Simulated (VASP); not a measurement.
OSZICAR of a VASP run on KF (rock salt):

### OSZICAR
```
       N       E                     dE             d eps       ncg     rms          rms(c)
DAV:   1     0.145346690296E+03    0.14535E+03   -0.99244E+03  1128   0.157E+03
DAV:   2    -0.368597795810E+01   -0.14903E+03   -0.13224E+03  1260   0.385E+02
DAV:   3    -0.971549417368E+01   -0.60295E+01   -0.59912E+01  1452   0.773E+01
DAV:   4    -0.988088337455E+01   -0.16539E+00   -0.16519E+00  1616   0.122E+01
DAV:   5    -0.988709119569E+01   -0.62078E-02   -0.62076E-02  1476   0.180E+00    0.813E+00
DAV:   6    -0.874678951816E+01    0.11403E+01   -0.39668E+00  1248   0.247E+01    0.752E+00
DAV:   7    -0.871413888199E+01    0.32651E-01   -0.10769E-01  1432   0.344E+00    0.453E+00
DAV:   8    -0.869426363115E+01    0.19875E-01   -0.36944E-02  1372   0.239E+00    0.206E-01
DAV:   9    -0.869428990147E+01   -0.26270E-04   -0.48689E-03  1644   0.612E-01    0.101E-01
DAV:  10    -0.869429651220E+01   -0.66107E-05   -0.43148E-04  1332   0.257E-01    0.344E-02
DAV:  11    -0.869428993814E+01    0.65741E-05   -0.29016E-05  1376   0.686E-02    0.955E-03
DAV:  12    -0.869428969959E+01    0.23855E-06   -0.19644E-06  1080   0.203E-02
   1 F= -.53169390E+01 E0= -.53169390E+01  d E =-.531694E+01
```

**Question.** Which electronic solver shows in the log?

**Answer.** It is blocked Davidson (ALGO = Normal, or the opening steps of other solvers). The INCAR had ALGO = Normal.

**Question.** Can the final energy be trusted as converged?

**Answer.** The run converged. It stopped with EDIFF = 1E-6, NELM = 100, NSW = 40 and EDIFFG = -0.02 after 1 ionic step (LDA (Ceperley-Alder, Perdew-Zunger), plane waves, VASP's LDA PAW potentials (set 64)).

The compound is KF in the rock salt structure. This run, like the relaxation before it, was held at an external pressure of 20 GPa (PSTRESS = 200). So F in the last line is the enthalpy E + PV (-5.317 eV), while the energy itself is that of the last DAV step (-8.694 eV).
